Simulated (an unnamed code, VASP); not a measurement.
# Cross-check of MnTeS (1T-MnSTe monolayer) between VASP and the unnamed code

Wanted: the spread between two codes on one cell, functional and k mesh. Of the first pair: The structure shown is the start of the unnamed-code relaxation below; VASP solves that cell, so the two are compared at the walk's first step.

Method: plane waves, with VASP 6.6.1 beside it; PBE with D3(BJ), in the unnamed code.

## Step 1: Starting point

The cell holds 3 atoms: 1 Te, 1 Mn and 1 S. Cell: a = 3.555 Å, b = 3.555 Å, c = 36.561 Å, α = 90.0°, β = 90.0°, γ = 120.0°. Vacuum lies along c.

## Step 2: unnamed code: relaxation, PBE with D3(BJ)

The unnamed code runs on its PAW soft_1 files.

The two programs are compared at the cell with which this relaxation starts, whose forces are those of its first step.

input.yaml

```yaml
crystal:
  lattice:
    - [3.555203, 0.0, 0.0]
    - [-1.7776015, 3.0788961136, 0.0]
    - [0.0, 0.0, 36.56115002]
  atoms:
    - { symbol: Te, position: [0.6666666667, 0.3333333333, 0.4622392893] }
    - { symbol: Mn, position: [0.0, 0.0, 0.5081265313], spin: 4.0 }
    - { symbol: S, position: [0.3333333333, 0.6666666667, 0.5377607107] }
  periodic: [true, true, false]
magnetization:
  spin_polarized: true
kpoints:
  mp_grid: { grid: [12, 12, 1] }
hamiltonian:
  xc: pbe
  dispersion: d3bj
  pseudopotentials: { kind: paw, paw: { folder: soft_1 } }
scf:
  occupations: { method: fermi_dirac, width: 0.05 }
  convergence: { dr2_threshold: 1.0e-09 }
relax:
  f_tol: 0.004
  max_steps: 90
  cell: {}
output:
  write_potential: true
  write_density: true
  volumetric_format: npy
```

Run with:

```
$ dft run input.yaml --threads 2 --pin off --max-ram 3072MiB --backend cpu --events-out ev --progress --plain --runs-dir out
```

Numbers of over 12 decimals in the logs are rounded to 6 here.

Output:

```text
Warning: relax.cell: scf.convergence.dr2_threshold = 1e-9 eV is looser than the 1.84222056615e-10 eV advised for a relaxation that steers and ends on the stress (1e-10 eV for each atom of the cell: 3, times the square of relax.cell.stress_2d_tol = 0.05 N/m over 12.8 Å (the atoms' height at the walk's start and 5 Å past either face), 3.918e-2 GPa, over a crystal's default 0.05). What an SCF threshold leaves in a stress goes as its square root, and in the free energy as the threshold itself, and one threshold admits the most on a small cell: [figures from the program's tests cut] Set scf.convergence.dr2_threshold to 1.84222056615e-10 eV or tighter. [rest of the remark cut]
Engine: dft, aarch64-unknown-linux-gnu
Pseudopotentials: kind: paw
Pseudopotential: Te, paw, valence charge 16, recommended cutoff 420 eV (normal), soft_1/Te.paw
Pseudopotential: Mn, paw, valence charge 15, recommended cutoff 420 eV (normal), soft_1/Mn.paw
Pseudopotential: S, paw, valence charge 6, recommended cutoff 420 eV (normal), soft_1/S.paw
Functional definition: PBE
  parameter kappa = 0.804
  parameter beta = 0.066725
  exchange = pbe_x(kappa = kappa, mu = beta*pi^2/3)
  correlation = pbe_c(beta = beta)
Crystal: 3 atoms, lattice volume = 400.202 Å³
Basis set: ecut = 420 eV, 7725 PW (Γ), exchange–correlation on 48×48×500 points (8 copies of the dense FFT grid, shifted against one another)
Bands: 25, of which v1, the nominal top of the filled ones, is band 19 counted from 1 (18 counted from 0)
Symmetry: 6 space group operations
Space group: P3m1 (ITA 156), of the structure as read, at distance tolerance 7.4e-5 Å
Magnetic group: BNS 156.49 (UNI 1279), of the structure as read, at distance tolerance 7.4e-5 Å
k-points: 19 of 144 (time reversal used)
Non-local potential: Te, projectors of the file, l = 0: 2, l = 1: 2, l = 2: 2, l = 3: 1
Non-local potential: Mn, projectors of the file, l = 0: 3, l = 1: 2, l = 2: 3, l = 3: 1
Non-local potential: S, projectors of the file, l = 0: 2, l = 1: 2, l = 2: 1
PAW form: soft (Blöchl's): semilocal exchange-correlation on the pseudo side does not see the compensation charge
PAW one-centre angular grid: Te, 590 points (default); XC on 64 Gauss nodes
PAW one-centre angular grid: Mn, 590 points (default); XC on 64 Gauss nodes
PAW one-centre angular grid: S, 110 points (default); XC on 64 Gauss nodes
Initial density: superposition of atomic densities (neutral atoms: chi_scale 0, normalization atom)
Starting moments: Σ|m| = 4 μB on 1 of 3 sites
Initial wavefunctions: pseudopotential atomic-orbital guess
Functional: x = pbe(κ = 0.804, μ = 0.219515), c = pbe(β = 0.066725)
SCF iter   1: F=—  HF=-11782.621323 eV  |F-HF|=—  |Δ(HF+E_count)|=         —  Δρ=1.13e-2 (↑1.13e-2 ↓8.73e-3)  dr2=3.23e0  dr2_m=1.87e-1  M=3.206 μB ∫|m|=3.940 μB  β_m=0.30  ethr=3.10e-3  ⟨swp⟩=19.4  Hψ=8943  notcnv=0
Mixer restart at iter 1: flushing history
preconditioner: auto → LDOS  [metal: Δε(μ)=0.096 eV  Ē_g=8.938 eV  σ=0.050 eV  W_gap=0.39  n_scr=20 (ndim 8)  ℏωp=8.1 eV  f_vac=0.806  D(μ)=0.76/eV (n_scr^D=6)]
spin=Collinear: LDOS preconditioning applied to the charge; magnetization (m = ρ↑ − ρ↓) channel mixes plain (no charge-response kernel on spin).
SCF iter   2: F=—  HF=-11782.406521 eV  |F-HF|=—  |Δ(HF+E_count)|=   2.15e-1  Δρ=7.54e-3 (↑7.54e-3 ↓6.56e-3)  dr2=4.62e-1  dr2_m=1.25e-1  M=3.138 μB ∫|m|=3.859 μB  β_m=0.46  ethr=3.10e-3  ⟨swp⟩=3.6  Hψ=1642  notcnv=0  defer=57
SCF iter   3: F=—  HF=-11782.607310 eV  |F-HF|=—  |Δ(HF+E_count)|=   2.01e-1  Δρ=4.59e-3 (↑3.19e-3 ↓4.59e-3)  dr2=2.69e-2  dr2_m=4.93e-2  M=3.076 μB ∫|m|=3.717 μB  β_m=0.73  ethr=1.25e-3  ⟨swp⟩=3.9  Hψ=1926  notcnv=0  defer=57
SCF iter   4: F=—  HF=-11782.774762 eV  |F-HF|=—  |Δ(HF+E_count)|=         —  Δρ=5.33e-3 (↑5.33e-3 ↓4.29e-3)  dr2=1.49e-2  dr2_m=8.37e-2  M=3.012 μB ∫|m|=3.435 μB  β_m=0.73  ethr=7.28e-5  ⟨swp⟩=4.9  Hψ=2767  notcnv=0  defer=35
SCF iter   5: F=—  HF=-11782.771797 eV  |F-HF|=—  |Δ(HF+E_count)|=   2.97e-3  Δρ=1.28e-3 (↑1.28e-3 ↓1.04e-3)  dr2=1.69e-2  dr2_m=4.21e-3  M=3.003 μB ∫|m|=3.364 μB  β_m=0.80  ethr=4.04e-5  ⟨swp⟩=4.1  Hψ=2370  notcnv=0  defer=34
SCF iter   6: F=—  HF=-11782.770674 eV  |F-HF|=—  |Δ(HF+E_count)|=   1.12e-3  Δρ=4.36e-4 (↑4.36e-4 ↓1.75e-4)  dr2=1.66e-3  dr2_m=1.57e-4  M=3.000 μB ∫|m|=3.338 μB  β_m=0.82  ethr=4.04e-5  ⟨swp⟩=3.4  Hψ=1613  notcnv=0  defer=32
[...]
SCF iter   4: F=—  HF=-11782.806388 eV  |F-HF|=—  |Δ(HF+E_count)|=   2.55e-7  Δρ=1.63e-6 (↑1.54e-6 ↓1.63e-6)  dr2=1.67e-8  dr2_m=7.37e-9  M=2.924 μB ∫|m|=3.248 μB  β_m=0.58  ethr=4.81e-10  ⟨swp⟩=3.1  Hψ=1750  notcnv=0
SCF iter   5: F=—  HF=-11782.806388 eV  |F-HF|=—  |Δ(HF+E_count)|=   1.46e-7  Δρ=1.23e-6 (↑1.23e-6 ↓5.78e-7)  dr2=2.59e-9  dr2_m=2.61e-9  M=2.924 μB ∫|m|=3.248 μB  β_m=0.59  ethr=4.52e-11  ⟨swp⟩=3.2  Hψ=1781  notcnv=0
iter 6 met the thresholds in force, and the SCF goes on: an eigenvalue changes by 3.73 meV, over its tolerance of 0.05 meV (output.eigenvalues, Limitations)
SCF iter   6: F=-11782.806388 eV  HF=-11782.806388 eV  |F-HF|=3.43e-9  |Δ(HF+E_count)|=   4.05e-8  Δρ=2.09e-7 (↑1.53e-7 ↓2.09e-7)  dr2=2.68e-10  dr2_m=9.63e-11  M=2.924 μB ∫|m|=3.248 μB  β_m=0.64  ethr=2.70e-12  ⟨swp⟩=14.7  Hψ=8095  notcnv=0
iter 7 met the thresholds in force, and the SCF goes on: an eigenvalue changes by 1.17 meV, over its tolerance of 0.05 meV (output.eigenvalues, Limitations)
SCF iter   7: F=-11782.806388 eV  HF=-11782.806388 eV  |F-HF|=8.48e-10  |Δ(HF+E_count)|=   2.77e-9  Δρ=6.33e-8 (↑4.44e-8 ↓6.33e-8)  dr2=1.48e-11  dr2_m=9.31e-12  M=2.924 μB ∫|m|=3.248 μB  β_m=1.00  ethr=1.00e-12  ⟨swp⟩=10.0  Hψ=6069  notcnv=0
Mixer restart at iter 7: flushing history
SCF iter   8: F=-11782.806388 eV  HF=-11782.806388 eV  |F-HF|=1.64e-9  |Δ(HF+E_count)|=   1.01e-9  Δρ=3.16e-7 (↑2.25e-7 ↓3.16e-7)  dr2=1.69e-9  dr2_m=9.24e-12  M=2.924 μB ∫|m|=3.248 μB  β_m=1.00  ethr=1.00e-12  ⟨swp⟩=1.9  Hψ=1204  notcnv=0  κ⁻¹=1.0e0(r=1)
iter 9 met the thresholds in force, and the SCF goes on: an eigenvalue changes by 0.08 meV, over its tolerance of 0.05 meV (output.eigenvalues, Limitations)
SCF iter   9: F=-11782.806388 eV  HF=-11782.806388 eV  |F-HF|=2.38e-10  |Δ(HF+E_count)|=  7.64e-11  Δρ=8.05e-8 (↑4.41e-8 ↓8.05e-8)  dr2=2.30e-10  dr2_m=2.62e-12  M=2.924 μB ∫|m|=3.248 μB  β_m=1.00  ethr=1.00e-12  ⟨swp⟩=9.0  Hψ=5721  notcnv=0  κ⁻¹=1.1e-1(r=2)
SCF iter  10: F=-11782.806388 eV  HF=-11782.806388 eV  |F-HF|=6.18e-11  |Δ(HF+E_count)|=  2.91e-11  Δρ=5.63e-8 (↑9.17e-9 ↓5.63e-8)  dr2=3.12e-11  dr2_m=2.47e-12  M=2.924 μB ∫|m|=3.248 μB  ethr=1.00e-12  ⟨swp⟩=7.5  Hψ=4831  notcnv=0
SCF 7 converged in 10 iterations: F = -11782.806388 eV  dr2 = 3.12e-11
relax step   7: F+E_penalty+E_count = -11782.80638787 eV  Δ(F+E_penalty+E_count) = +1.495e-3 eV  max|allowed force component| = 1.915e-3 eV/Å  Δτ_max = 0.0000 Å  P = -0.012 N/m  Ω = 383.062 Å³  fix = [c, alpha, beta]  reactions: c -0.000 N/m  stress off target by 1.18e-2 N/m on what of the cell is left free  SCF on the basis re-selected at this cell (its energy is not comparable with the rows above)  (10 SCF iters)
basis re-selected at this cell: Δ(F+E_penalty+E_count) = +1.495e-3 eV, ΔP = -0.009 N/m vs the last step (what re-selecting the basis moved, of the pressure what is left beyond the Pulay correction that the steps carried, after the strain that the cell walked since its last selection, with what the two solves' SCF thresholds leave and, on support functions, any second-order correction that the steps lacked; it is no m [...]
WARN: The output density's exchange-correlation potential varies sharply where the density is thin. Do not read a vacuum level from v_tot or v_xc, or from such a field of the output density. On a cell that repeats whose density bears no net charge and no dipole along the vacuum's axis use v_es (v_loc + v_h of the components); under efield.dipole_correction with no amplitude use v_es + v_field, which holds any externa [...]
SCF converged after 10 iterations
an eigenvalue changed by more than its tolerance at an iteration that met the thresholds in force, so the SCF went on 3 times, its first undamped step at iteration 7: the last check found none over its tolerance
Magnetization: 2.9236 μB (19.9618 up, 17.0382 down)
Absolute magnetization: 3.2491 μB (∫|ρ↑−ρ↓|, with the PAW one-centre terms)
Spin contamination: 0.1377 ħ² per cell (⟨S²⟩ above its minimum at these occupations)
Per-site moments (μB) at R_I (Å): [(-0.061612, 1.103405), (2.732392, 0.957417), (0.000393688, 0.957417)]
Free energy (F): -11782.806388 eV
Harris-Foulkes:  -11782.806388 eV  (|F-HF|=6.18e-11)
Internal energy: -11782.796097 eV  (E = F + TS)
E sigma→0 (E₀):  -11782.801242 eV
Entropy (-TS):   -0.010291 eV (-3.430 meV/atom)
Fermi energy:    -4.853116 eV
--- Per-component energies (eV) ---
  E_band       = -1098.206595
  E_kinetic    = 595.153456
  E_local      = -95574.039003  (includes V_loc(G=0)·N_el)
  E_nonlocal   = 558.602881
  E_hartree    = 47200.237423
  E_xc         = -320.037785
  E_vxc        = -323.489135  (∫ρ·V_xc dr)
  E_paw        = -6607.022920  (= ΣΔE_a)
  E_vpaw       = -754.909530  (= ΣTr[D̂ρ^β])
  E_aug_tail   = 0.000188  (compensation charges beyond the density's cutoff)
  E_ewald      = 42365.073282
  E_disp       = -0.763619  (pairwise vdW)
  E_smearing   = -0.010291  (= −TS)
  E_closure    = 0.000000  (closes the sum)
  Σ components = -11782.806388   (vs F -11782.806388, Δ=0.00e0)
--- Forces (eV/Å), atoms counted from 1 ---
  atom   1  Te     0.00000000    -0.00000000    -0.00191443
  atom   2  Mn     0.00000000    -0.00000000     0.00185883
  atom   3  S      0.00000000    -0.00000000     0.00005632
  max |Σ_I F_I| component: 7.14e-7 eV/Å
--- 2D stress c σ (N/m, compression-positive) ---
       -0.011799       0.000000       0.000000
        0.000000      -0.011799       0.000000
        0.000000       0.000000      -0.000000
  P = ½ c Tr σ = -0.0118 N/m
--- Band table (eV; the first three rows and the last of 38) ---
  k-point 0 ↑: bands = [... 15 lower, -7.5326, -7.5326, -5.8780, -4.3769, -4.3769, -2.4397, -2.4397, -1.2636, ... 2 higher]
  k-point 1 ↑: bands = [... 15 lower, -7.5664, -7.5161, -5.9104, -4.6886, -4.4641, -3.0761, -2.5845, -1.1336, ... 2 higher]
  k-point 2 ↑: bands = [... 15 lower, -7.6407, -7.4576, -6.1385, -5.2379, -4.7376, -4.1193, -2.8740, -0.7815, ... 2 higher]
  k-point 18 ↓: bands = [... 15 lower, -7.4198, -7.2926, -4.2014, -4.1645, -4.1562, -3.3574, -2.5533, 0.1076, ... 2 higher]
  the weakly bound empty levels are not read free of the cell's end (no_gap_told)
--- Relaxed structure (6 steps of the walk, 6 accepted, 1 SCFs on fresh bases) ---
  F+E_penalty+E_count = -11782.80638787 eV   max|allowed force component| = 1.915e-3 eV/Å   (the final SCF, on the basis selected at the relaxed cell)
  cell:  # Å, volume = 383.0616 Å³
    - [3.478236, 0, 0]
    - [-1.739118, 3.012241, 0]
    - [0, 0, 36.56115002]
  atoms:
    - { symbol: Te, position: [0.666667, 0.333333, 0.459877] }
    - { symbol: Mn, position: [0, 0, 0.508209] }
    - { symbol: S, position: [0.333333, 0.666667, 0.540040] }
```

It took 2.3 min on 2 threads of Arm Neoverse V2, shared host; peak memory 0.76 GiB.

The column dr2 measures how far the density is from self-consistency, as an energy; F and HF (Harris–Foulkes) agree once it is small.

(Continued in part 2 of 2.)

[Lines on the potential files, build, host, timing and source positions are cut from VASP's logs without a mark.]

[Logs are printed without paths, hosts, clocks, repeated set-up lines and the standing remarks that a program may print on its own settings, such as how far it seeks lower states.]

[Hosts, paths, dates, database ids (printed as entryN), source tags and the programs' standing remarks are cut or masked in the printed files.]

[VASP runs that did not converge can be left out without a line of their own.]
